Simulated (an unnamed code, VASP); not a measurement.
Two plane-wave programs on MoWSeS3 (an interface model)

```
S W Se Mo
1.0
     3.14962    0.00000    0.00000
    -1.57481    2.72765    0.00000
     0.00000    0.00000   24.54000
S W Se Mo
3 1 1 1
Direct
  0.66667 0.33333 0.31183
  0.66667 0.33333 0.43903
  0.00000 0.00000 0.68934
  0.33333 0.66667 0.37552
  0.00000 0.00000 0.55691
  0.33333 0.66667 0.62656
```

Alike in both runs: functional PBEsol; dispersion D3(BJ); k mesh 12 × 12 × 1; occupations gaussian, width 0.04 eV; no spin polarisation.

The unnamed code relaxed the structure, and its values are those at the end. VASP's run is a single point on that final structure, the one shown.

```csv
,VASP,unnamed code
version,VASP 6.6.1,unnamed code
potentials or method,"VASP PAW PBE potentials, release 64 (S, W_sv, Se, Mo_sv)","scalar-relativistic, plane waves, PAW"
plane-wave cutoff (eV),520,420
valence electrons in the cell,52,62
```

|  | VASP | unnamed code | unnamed code less VASP |
| --- | --- | --- | --- |
| gap on the k mesh at the Fermi level (eV) | 1.32 | 1.31 | -0.010 |
| least direct gap on the mesh (eV) | 1.50 | 1.47 | -0.031 |
| rms of the force components (eV/Å) | 0.017 | 0.001 | -0.0168 |

With one functional, cell and mesh, what is left measures potentials, basis and numerics. The two sets of potentials don't hold the same shells in valence. The unnamed code warned: «structure_snapped_to_symmetry».

Caveats: the PAW data sets were made with another functional, which shifts forces and pressure a little (VASP); spin-orbit coupling is left out, which moves the levels of the heavy elements. Expect the measured gap to be larger: semilocal functionals such as PBEsol lack the derivative discontinuity.

Cost of the runs:

|  | unnamed code | VASP |
| --- | --- | --- |
| wall time | 30 s | not given |
| run on | 2 threads | 1 core |
| processor | AMD EPYC 9R45 (Zen 5) | Intel Xeon 6975P-C (Granite Rapids) |
| launch command | `dft run input.yaml --threads 2 --pin off --max-ram 5120MiB --backend cpu --events-out ev --progress --plain --runs-dir out` | `mpirun -np 1 vasp_std > vasp.out` |

Each run was timed once on a host shared with other jobs, which can slow it. The unnamed code's time covers its whole relaxation, of 6 steps. The unnamed code was a development build.
